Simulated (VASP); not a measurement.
OSZICAR of a VASP run on Li2O (antifluorite):

### OSZICAR
```
       N       E                     dE             d eps       ncg     rms          rms(c)
DAV:   1     0.445863568686E+02    0.44586E+02   -0.61238E+03   708   0.129E+03
DAV:   2    -0.770852982280E+01   -0.52295E+02   -0.50764E+02   812   0.228E+02
DAV:   3    -0.126524940330E+02   -0.49440E+01   -0.49264E+01  1254   0.615E+01
DAV:   4    -0.127367911877E+02   -0.84297E-01   -0.84219E-01   894   0.789E+00
DAV:   5    -0.127384595450E+02   -0.16684E-02   -0.16683E-02  1024   0.685E-01    0.737E+00
DAV:   6    -0.110088180286E+02    0.17296E+01   -0.94625E+00   702   0.194E+01    0.288E+00
DAV:   7    -0.109668544941E+02    0.41964E-01   -0.21350E-01   786   0.396E+00    0.148E+00
DAV:   8    -0.109568084262E+02    0.10046E-01   -0.61664E-02   818   0.320E+00    0.344E-01
DAV:   9    -0.109558622746E+02    0.94615E-03   -0.61659E-03   908   0.759E-01    0.111E-01
DAV:  10    -0.109563972284E+02   -0.53495E-03   -0.10220E-03   744   0.279E-01    0.759E-02
DAV:  11    -0.109563450710E+02    0.52157E-04   -0.10368E-04   872   0.117E-01    0.130E-02
DAV:  12    -0.109563459025E+02   -0.83151E-06   -0.59545E-06   850   0.232E-02    0.287E-03
DAV:  13    -0.109563459873E+02   -0.84835E-07   -0.11564E-06   816   0.949E-03    0.656E-04
DAV:  14    -0.109563459545E+02    0.32887E-07   -0.28953E-08   656   0.198E-03
   1 F= -.10956346E+02 E0= -.10956346E+02  d E =0.000000E+00
```

### Question
Which electronic solver shows in the log?

### Answer
It is blocked Davidson (ALGO = Normal, or the opening steps of other solvers). The INCAR had ALGO = Normal.

### Question
Can the final energy be trusted as converged?

### Answer
The calculation finished and met its thresholds. It stopped with EDIFF = 1E-7, NELM = 100 (vdW-DF-cx, plane waves, VASP's PBE PAW potentials (set 64)).

The compound is Li2O in the antifluorite structure. It was relaxed first.
